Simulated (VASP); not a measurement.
# H14CO8 in VASP: further runs, part 2 of 2

VASP 6.6.1. The steps go on from the part before.

### 3 Single point, PBE+D3(BJ)

The input, INCAR:

```
SYSTEM = H14CO8
PREC = Accurate
ENCUT = 520
EDIFF = 1E-6
ISMEAR = -1
SIGMA = 0.05
LREAL = .FALSE.
LASPH = .TRUE.
NELM = 120
ALGO = Normal
ISIF = 2
LWAVE = .FALSE.
LCHARG = .FALSE.
GGA = PE
IVDW = 12
NBANDS = 50
GGA_COMPAT = .FALSE.
```

The input, KPOINTS:

```
regular mesh
0
G
  1 1 1
  0 0 0
```

The input, POSCAR:

```
H14CO8
1.0
    6.2402510000      0.0000000000      0.0000000000
    0.0000000000      6.2402510000      0.0000000000
    0.0000000000      0.0000000000      6.2402510000
O H C
8 14 1
Direct
    0.8373381135      0.4791794433      0.2109690780
    0.5618844498      0.6989943193      1.0322821951
    0.9254114939      0.7575336313      0.5773806214
    0.9756178077      0.0684427598     -0.0236048197
    0.7781257517      0.2113697029      0.6062256150
    0.3375825748      0.6229236612      0.6416729071
    0.2681943403      0.3180641292      0.1290012213
    0.5075276619      0.1025760022      0.2990584834
    0.7283200628      0.5787747961      0.1315812457
    0.9775728572      0.4938102650      0.1439845929
    0.5630222246      0.8350305140      1.1078560782
    0.4536676489      0.6995872442      0.9177355206
    0.8979927250      0.9084410226      0.5887904188
    0.8734584554      0.7032249184      0.4396618021
    0.9252352189      0.1344977950     -0.1558430903
    0.8716957058      0.1223187978      0.0797083322
    0.8412802626      0.3185769290      0.5166298599
    0.6655181018      0.1591442396      0.4981049640
    0.4279315047      0.7211408644      0.5645285743
    0.1835663341      0.6703576507      0.6043506904
    0.1863867335      0.2056648042      0.0455750898
    0.4627217719      0.4103040086      0.3656743935
    0.4193901816      0.2787067379      0.2700372148
```

Potentials or basis: VASP PAW PBE potentials, release 64 (O, H, C).

Command:

```bash
> cat potpaw_PBE.64/O/POTCAR potpaw_PBE.64/H/POTCAR potpaw_PBE.64/C/POTCAR > POTCAR
> mpirun -np 1 vasp_gam > vasp.out
```

OUTCAR:

```text
SYSTEM = H14CO8
   PREC = Accurate
   ENCUT = 520
   EDIFF = 1E-6
   ISMEAR = -1
   LREAL = .FALSE.
   LASPH = .TRUE.
   NELM = 120
   ISIF = 2
   GGA = PE
   IVDW = 12
 IVDW          = 12

 ion  position               nearest neighbor table
   1  0.837  0.479  0.211-  10 0.97   9 1.05
   2  0.562  0.699  0.032-  11 0.97  12 0.98   9 1.42
   3  0.925  0.758  0.577-  13 0.96  14 0.98
   4  0.976  0.068  0.976-  16 0.97  15 0.97
[... 286 lines left out ...]
  -------------------------------------------------------------------------------------
  Total      -0.28534     4.00105    -0.17064     1.01591     0.00038    -0.88772
  in kB      -1.88134    26.38023    -1.12506     6.69824     0.00248    -5.85304
  external pressure =        7.79 kB  Pullay stress =        0.00 kB

 VOLUME and BASIS-vectors are now :
 -----------------------------------------------------------------------------
  energy-cutoff  :      520.00
  volume of cell :      243.00
      direct lattice vectors                 reciprocal lattice vectors
     6.240251000  0.000000000  0.000000000     0.160249964  0.000000000  0.000000000
     0.000000000  6.240251000  0.000000000     0.000000000  0.160249964  0.000000000
     0.000000000  0.000000000  6.240251000     0.000000000  0.000000000  0.160249964

 POSITION                                       TOTAL-FORCE (eV/Angst)
 -----------------------------------------------------------------------------------
      5.22520      2.99020      1.31650        -0.133162      0.524407      0.322231
      3.50630      4.36190      0.20145        -0.173543      0.512902      0.224985
      5.77480      4.72720      3.60300         0.443745     -0.963313     -0.055507
      6.08810      0.42710      6.09295         0.547054      0.002368      0.461770
      4.85570      1.31900      3.78300        -0.897759     -1.024325     -0.301788
      2.10660      3.88720      4.00420        -1.398500      0.022183      0.212714
[... 15 lines left out ...]
      2.88750      2.56040      2.28190         0.165467      1.582070      0.849758
      2.61710      1.73920      1.68510        -0.815710     -1.860982     -1.453363
 -----------------------------------------------------------------------------------
    total drift:                                0.002162      0.001805     -0.000643

  FREE ENERGIE OF THE ION-ELECTRON SYSTEM (eV)
  ---------------------------------------------------
  free  energy   TOTEN  =      -118.2943981796 eV

  energy  without entropy=     -118.2943981795  energy(sigma->0) =     -118.29439818
```

OSZICAR:

```text
N       E                     dE             d eps       ncg     rms          rms(c)
DAV:   1     0.544099119583E+03    0.54410E+03   -0.36129E+04   100   0.121E+03
DAV:   2    -0.813425791579E+02   -0.62544E+03   -0.60466E+03   128   0.308E+02
DAV:   3    -0.127974967550E+03   -0.46632E+02   -0.46413E+02   120   0.907E+01
DAV:   4    -0.128620417751E+03   -0.64545E+00   -0.64395E+00   136   0.121E+01
DAV:   5    -0.128630812549E+03   -0.10395E-01   -0.10387E-01   128   0.144E+00    0.209E+01
DAV:   6    -0.117925431221E+03    0.10705E+02   -0.32995E+01   128   0.261E+01    0.814E+00
DAV:   7    -0.117620286869E+03    0.30514E+00   -0.13849E+00   112   0.520E+00    0.502E+00
DAV:   8    -0.117469617337E+03    0.15067E+00   -0.45577E-01   128   0.360E+00    0.695E-01
DAV:   9    -0.117462904207E+03    0.67131E-02   -0.41203E-02   128   0.123E+00    0.353E-01
DAV:  10    -0.117466164473E+03   -0.32603E-02   -0.20122E-02   112   0.807E-01    0.190E-01
DAV:  11    -0.117466125573E+03    0.38899E-04   -0.28305E-03   120   0.318E-01    0.896E-02
DAV:  12    -0.117466313185E+03   -0.18761E-03   -0.92829E-04   104   0.160E-01    0.358E-02
DAV:  13    -0.117466294471E+03    0.18714E-04   -0.87730E-05   120   0.694E-02    0.163E-02
DAV:  14    -0.117466282400E+03    0.12070E-04   -0.30870E-05   112   0.299E-02    0.837E-03
DAV:  15    -0.117466279054E+03    0.33466E-05   -0.64091E-06   120   0.141E-02    0.346E-03
DAV:  16    -0.117466278732E+03    0.32147E-06   -0.10811E-06    80   0.768E-03
   1 F= -.11829440E+03 E0= -.11829440E+03  d E =-.834251E-10
```

Run time: 50 s. Hardware: 1 thread of Intel Xeon (Emerald Rapids), shared host; peak memory 0.35 GiB.

Results:

```
Free energy                : -118.2944 eV
Pressure                   : 0.8 GPa
Largest force              : 2.498 eV/Å
Dispersion energy per atom : -0.036 eV
```

Forces on the atoms (eV/Å):
```
O   -0.133  0.524  0.322
O   -0.174  0.513  0.225
O    0.444 -0.963 -0.056
O    0.547  0.002  0.462
O   -0.898 -1.024 -0.302
O   -1.399  0.022  0.213
O    0.349  1.162  0.412
O   -0.035 -0.429 -0.115
H    0.755 -1.023 -0.056
H   -0.076  0.122 -0.012
H   -0.449  0.437 -0.118
H   -0.030 -0.264 -0.309
H   -0.241  0.864 -0.106
H    0.044 -0.038 -0.176
H   -0.430  0.095 -0.773
H   -0.064  0.121  0.242
H    0.696  0.993 -0.451
H    0.542 -0.109  0.869
H    0.314  0.387 -0.325
H    1.031 -0.152  0.481
H   -0.144 -0.960  0.177
H    0.165  1.582  0.850
C   -0.816 -1.861 -1.453
```

Stress tensor (GPa, compression positive):
```
-0.19  0.67 -0.59
 0.67  2.64  0.00
-0.59  0.00 -0.11
```

Levels at points of the mesh, in eV from the Fermi level:
| k point | band 30 | band 31 | band 32 | band 33 | band 34 | band 35 | band 36 | band 37 |
| --- | --- | --- | --- | --- | --- | --- | --- | --- |
| (0.00, 0.00, 0.00) | -1.44 | -1.40 | -1.25 | -1.24 | 3.87 | 4.06 | 6.86 | 7.32 |

Caveat: the k points lie up to 1.01 Å⁻¹ apart, too coarse for converged energies, forces and pressures.

### 4 Single point, PBE+D3(BJ)

The input, INCAR:

```
SYSTEM = H14CO8
ALGO = Normal ; EDIFF = 1E-6
ENCUT = 520 ; GGA = PE
GGA_COMPAT = .FALSE. ; ISIF = 2
ISMEAR = -1 ; IVDW = 12
LASPH = .TRUE. ; LCHARG = .TRUE.
LELF = .TRUE. ; LREAL = .FALSE.
LVHAR = .TRUE. ; LWAVE = .FALSE.
NBANDS = 50 ; NELM = 120
PREC = Accurate ; SIGMA = 0.05
```

The input, KPOINTS:

```
k-points
0
G
  1 1 1
  0 0 0
```

The input, POSCAR:

```
H14CO8
1.0
    6.2402510000      0.0000000000      0.0000000000
    0.0000000000      6.2402510000      0.0000000000
    0.0000000000      0.0000000000      6.2402510000
O H C
8 14 1
Direct
    0.8349984640      0.5050277625      0.2425222960
    0.5461959783      0.7197787397      1.0347981195
    0.9467567891      0.7351467112      0.5766594965
    1.0345256946      0.0398060911     -0.0087015731
    0.8027561712      0.2085332785      0.6668001015
    0.3548575210      0.6852128224      0.6692359009
    0.2541564434      0.3262368773      0.1452505676
    0.4638915967      0.0989223030      0.3532389963
    0.7592162559      0.6076518396      0.1551540154
    0.9851847306      0.4887623911      0.1974119310
    0.4879611413      0.8391329131      1.1216215502
    0.4425783514      0.7142340909      0.8991785747
    0.8660068321      0.8624653079      0.5965785671
    0.8990183247      0.6661911516      0.4418412016
    0.9549295373      0.1081527009     -0.1381354692
    0.9137773465     -0.0091182230      0.0824966816
    0.8295339402      0.3551780209      0.6144945131
    0.6703897007      0.1541925157      0.5886782439
    0.4339569033      0.7923719735      0.5927485930
    0.2005688553      0.7163013154      0.6447016314
    0.1650414382      0.1966587562      0.0769840829
    0.4420976015      0.4206882063      0.3924040876
    0.3928367625      0.2781458630      0.3026000076
```

Potentials or basis: VASP PAW PBE potentials, release 64 (O, H, C).

Command:

```bash
> cat potpaw_PBE.64/O/POTCAR potpaw_PBE.64/H/POTCAR potpaw_PBE.64/C/POTCAR > POTCAR
> mpirun -np 1 vasp_gam > vasp.out
```

OUTCAR:

```text
SYSTEM = H14CO8
   EDIFF = 1E-6
   ENCUT = 520
   GGA = PE
   ISIF = 2
   ISMEAR = -1
   IVDW = 12
   LASPH = .TRUE.
   LREAL = .FALSE.
   NELM = 120
   PREC = Accurate
 IVDW          = 12

 ion  position               nearest neighbor table
   1  0.835  0.505  0.243-   9 0.96  10 0.98
   2  0.546  0.720  0.035-  11 0.99  12 1.07
   3  0.947  0.735  0.577-  13 0.95  14 0.99
   4  0.035  0.040  0.991-  16 0.99  15 1.04  21 1.38
   5  0.803  0.209  0.667-  17 0.99  18 1.02
   6  0.355  0.685  0.669-  19 0.96  20 0.99
   7  0.254  0.326  0.145-  21 1.07  23 1.34
   8  0.464  0.099  0.353-  23 1.24
   9  0.759  0.608  0.155-   1 0.96
  10  0.985  0.489  0.197-   1 0.98
  11  0.488  0.839  0.122-   2 0.99
  12  0.443  0.714  0.899-   2 1.07
  13  0.866  0.862  0.597-   3 0.95
  14  0.899  0.666  0.442-   3 0.99
  15  0.955  0.108  0.862-   4 1.04
  16  0.914  0.991  0.082-   4 0.99
  17  0.830  0.355  0.614-   5 0.99
  18  0.670  0.154  0.589-   5 1.02
  19  0.434  0.792  0.593-   6 0.96
  20  0.201  0.716  0.645-   6 0.99
  21  0.165  0.197  0.077-   7 1.07   4 1.38
  22  0.442  0.421  0.392-  23 1.10
  23  0.393  0.278  0.303-  22 1.10   8 1.24   7 1.34

  LATTYP: Found a simple cubic cell.
 ALAT       =     6.2402510000

  Lattice vectors:

 A1 = (   6.2402510000,   0.0000000000,   0.0000000000)
 A2 = (   0.0000000000,   6.2402510000,   0.0000000000)
 A3 = (   0.0000000000,   0.0000000000,   6.2402510000)

Analysis of symmetry for initial positions (statically):
=====================================================================
 Subroutine PRICEL returns:
 Original cell was already a primitive cell.

 Routine SETGRP: Setting up the symmetry group for a
 simple cubic supercell.

 Subroutine GETGRP returns: Found  1 space group operations
[... 155 lines left out ...]
     AMIX_MAG =   1.60;   BMIX_MAG =  1.00
  volume/ion in A,a.u.               =      10.57        71.30
  Fermi-wavevector in a.u.,A,eV,Ry     =   1.060199  2.003486 15.293249  1.124022
  Thomas-Fermi vector in A             =   2.195572
   LORBIT       =      0    0 simple, 1 ext, 2 COOP (PROOUT), +10 PAW based schemes
   GGA     = PE    functional components
   LHFCALC =     F    Hartree Fock is set to
   AEXX    =    0.0000 exact exchange contribution
   IVDW    =    12    specifies the selected vdW correction
   LEPSILON=     F    determine dielectric tensor
   LRPA    =     F    only Hartree local field effects (RPA)
 non-spin polarized calculation
  energy-cutoff  :      520.00
  volume of cell :      243.00
 maximum number of plane-waves:      3310
 NGX is ok and might be reduce to    48
   NGX = 23   NGY = 23   NGZ = 23

 number of electron      66.0000006 magnetization

 Free energy of the ion-electron system (eV)
  ---------------------------------------------------
  ext. energy  EPLUGINS =         0.00000000
  ---------------------------------------------------
  free energy    TOTEN  =      -117.66065830 eV

  energy without entropy =     -117.66065830  energy(sigma->0) =     -117.66065830

 E-fermi :  -1.9745     XC(G=0):  -6.8516

 val. band max:       -3.1648954092   @ k =   0.0000   0.0000   0.0000
 cond. band min:       1.4214764689   @ k =   0.0000   0.0000   0.0000
 fundamental gap:      4.5863718781
 Fermi energy:        -1.9744535053

 k-point     1 :       0.0000    0.0000    0.0000
  band No.  band energies     occupation
      1     -23.9806      2.00000
      2     -22.5722      2.00000
      3     -22.3511      2.00000
      4     -22.1586      2.00000
      5     -21.9612      2.00000
      6     -21.7988      2.00000
[... 37 lines left out ...]
     44       6.9671      0.00000
     45       7.1326      0.00000
 [bands above 45 left out]

------------------------ aborting loop because EDIFF is reached ----------------------------------------

 Edisp (eV)   -0.81620

 E8    (eV) :    -0.1706

  FORCE on cell =-STRESS in cart. coord.  units (eV):
  Direction    XX          YY          ZZ          XY          YZ          ZX
  --------------------------------------------------------------------------------------
  -------------------------------------------------------------------------------------
  Total      -2.39931     0.26110    -2.20108     0.15798     1.15200    -1.78509
  in kB     -15.81941     1.72152   -14.51240     1.04158     7.59549   -11.76970
  external pressure =       -9.54 kB  Pullay stress =        0.00 kB

 VOLUME and BASIS-vectors are now :
 -----------------------------------------------------------------------------
  energy-cutoff  :      520.00
  volume of cell :      243.00
      direct lattice vectors                 reciprocal lattice vectors
     6.240251000  0.000000000  0.000000000     0.160249964  0.000000000  0.000000000
     0.000000000  6.240251000  0.000000000     0.000000000  0.160249964  0.000000000
     0.000000000  0.000000000  6.240251000     0.000000000  0.000000000  0.160249964

 POSITION                                       TOTAL-FORCE (eV/Angst)
 -----------------------------------------------------------------------------------
      5.21060      3.15150      1.51340         1.279638     -0.776658      1.272499
      3.40840      4.49160      0.21715        -1.140792      1.136481     -0.560128
      5.90800      4.58750      3.59850         0.651326     -0.695394      0.168355
      0.21545      0.24840      6.18595        -1.466821      0.091709     -0.915399
      5.00940      1.30130      4.16100        -0.926381     -0.210453     -0.567894
      2.21440      4.27590      4.17620        -0.128170     -0.594183      0.510126
[... 15 lines left out ...]
      2.75880      2.62520      2.44870         0.008300      0.339185      0.016460
      2.45140      1.73570      1.88830        -0.552383      0.036741     -0.729094
 -----------------------------------------------------------------------------------
    total drift:                                0.000398     -0.000750      0.000100

  FREE ENERGIE OF THE ION-ELECTRON SYSTEM (eV)
  ---------------------------------------------------
  free  energy   TOTEN  =      -118.4768617030 eV

  energy  without entropy=     -118.4768617028  energy(sigma->0) =     -118.47686170
```

Run time: 42 s. Hardware: 1 thread of Intel Xeon 8481C, shared host; peak memory 0.31 GiB.

Results:

```
Free energy                : -118.4769 eV
Pressure                   : -1.0 GPa
Largest force              : 1.965 eV/Å
Dispersion energy per atom : -0.035 eV
```

Forces in eV/Å, atoms in the order of the input:
```
O    1.280 -0.777  1.272
O   -1.141  1.136 -0.560
O    0.651 -0.695  0.168
O   -1.467  0.092 -0.915
O   -0.926 -0.210 -0.568
O   -0.128 -0.594  0.510
O    0.730 -0.196  1.180
O   -0.216  0.011 -0.159
H   -0.897  0.489 -1.278
H   -0.292  0.025 -0.272
H    0.230 -0.392 -0.221
H    1.204 -0.304  1.059
H   -0.377  0.986  0.176
H   -0.175 -0.281 -0.298
H    0.411 -0.515  0.857
H    0.614  0.232 -0.335
H   -0.221 -0.522  0.076
H    1.021  0.755  0.393
H    0.139  0.565 -0.528
H   -0.175  0.075 -0.119
H    0.280 -0.255  0.275
H    0.008  0.339  0.016
C   -0.552  0.037 -0.729
```

Stress tensor (GPa, compression positive):
```
-1.58  0.10 -1.18
 0.10  0.17  0.76
-1.18  0.76 -1.45
```

Caveat: the k points lie up to 1.01 Å⁻¹ apart, too coarse for converged energies, forces and pressures.

### 5 The runs side by side

```csv
task,cell,cutoff (eV),pressure (GPa),largest force (eV/Å)
molecular dynamics,"as given, atomic positions A",440,-,-
single point,"as given, atomic positions B",520,0.8,2.50
single point,"as given, atomic positions C",520,-1.0,1.96
```

Alike in all rows: level PBE+D3(BJ); potentials or basis VASP PAW PBE potentials, release 64 (O, H, C); no spin polarisation; k mesh 1 × 1 × 1; smearing fermi-dirac 0.05 eV.

Caveats: all runs use coarse meshes; the cutoff is under 1.25 times the usual one of these potentials, so pressure, stress and relaxed cells hold a basis-set (Pulay) error (at least some runs).

Total energies depend on the potentials used, so only differences within one code and one set of settings carry meaning.
